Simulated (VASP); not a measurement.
VASP runs on Ca3SbN (space group Pm-3m) share one base input (LDA (Ceperley-Alder, Perdew-Zunger), plane waves, VASP's LDA PAW potentials (set 64)) and change the settings named in each case.

### POSCAR
```
Ca3SbN
1
    4.8601800000     0.0000000000     0.0000000000
    0.0000000000     4.8601800000     0.0000000000
    0.0000000000     0.0000000000     4.8601800000
Ca Sb N
3 1 1
Direct
  0.0000000000   0.5000000000   0.5000000000
  0.5000000000   0.0000000000   0.5000000000
  0.5000000000   0.5000000000   0.0000000000
  0.0000000000   0.0000000000   0.0000000000
  0.5000000000   0.5000000000   0.5000000000
```

File KPOINTS:
```
K-points
0
Gamma
 6 6 6
```

INCAR:
```
LREAL = .FALSE.   # projection in real space or not
ISMEAR = -1   # Fermi-Dirac
LCHARG = .FALSE.
LMAXMIX = 4   # l cut-off of mixed one-centre charges
ALGO = Normal
SYSTEM = Ca3SbN
NELM = 100   # most electronic steps
LWAVE = .FALSE.
ISIF = 2   # forces and stress, cell fixed
SIGMA = 0.02
LASPH = .TRUE.
ENCUT = 400   # plane-wave cut-off (eV)
PREC = Accurate
EDIFF = 1E-6   # SCF stop (eV)
```

POTCAR, in this order: Ca_sv Sb N (LDA.64 set). Program: vasp_std.

```json
[
 {"change": "base run", "E(σ→0) (eV/atom)": "-5.3405", "pressure (GPa)": "-4.67"},
 {"change": "GGA = PS, POTCAR Ca_sv Sb N (PBE.64 set)", "E(σ→0) (eV/atom)": "-5.0756", "pressure (GPa)": "(withheld)"},
 {"change": "GGA_COMPAT = .FALSE., LNONCOLLINEAR = .TRUE., LSORBIT = .TRUE., MAGMOM = 0.0 0.0 0.0 0.0 0.0 0.0 0.0 0.0 0.0 0.0 0.0 0.0 0.0 0.0 0.0, program vasp_ncl", "E(σ→0) (eV/atom)": "-5.3545", "pressure (GPa)": "(withheld)"},
 {"change": "KPOINTS 3×3×3 Γ-centred mesh", "E(σ→0) (eV/atom)": "-5.3208", "pressure (GPa)": "-4.53"}
]
```

Q: Fill in the missing entries.

A: 
- GGA = PS, POTCAR Ca_sv Sb N (PBE.64 set), pressure (GPa): -2.40
- GGA_COMPAT = .FALSE., LNONCOLLINEAR = .TRUE., LSORBIT = .TRUE., MAGMOM = 0.0 0.0 0.0 0.0 0.0 0.0 0.0 0.0 0.0 0.0 0.0 0.0 0.0 0.0 0.0, program vasp_ncl, pressure (GPa): -4.69

Energies of different potentials or functionals have different zeros.  Unless said otherwise, spin-orbit coupling is left out, though it shifts the bands of the heavy elements here. At 400 eV the pressure can carry a Pulay error.

Left out are runs that ran out of time, are held back, or changed the cell or the kind of run, fixed moments of cells without a moment, rows past the twelfth, gaps on odd meshes, pressures of charged cells and columns that move by less than the noise.

The structure comes from a computed database's Ca3SbN entry (Pm-3m); how it stands against other phases isn't given here. The cell was not relaxed at this level.
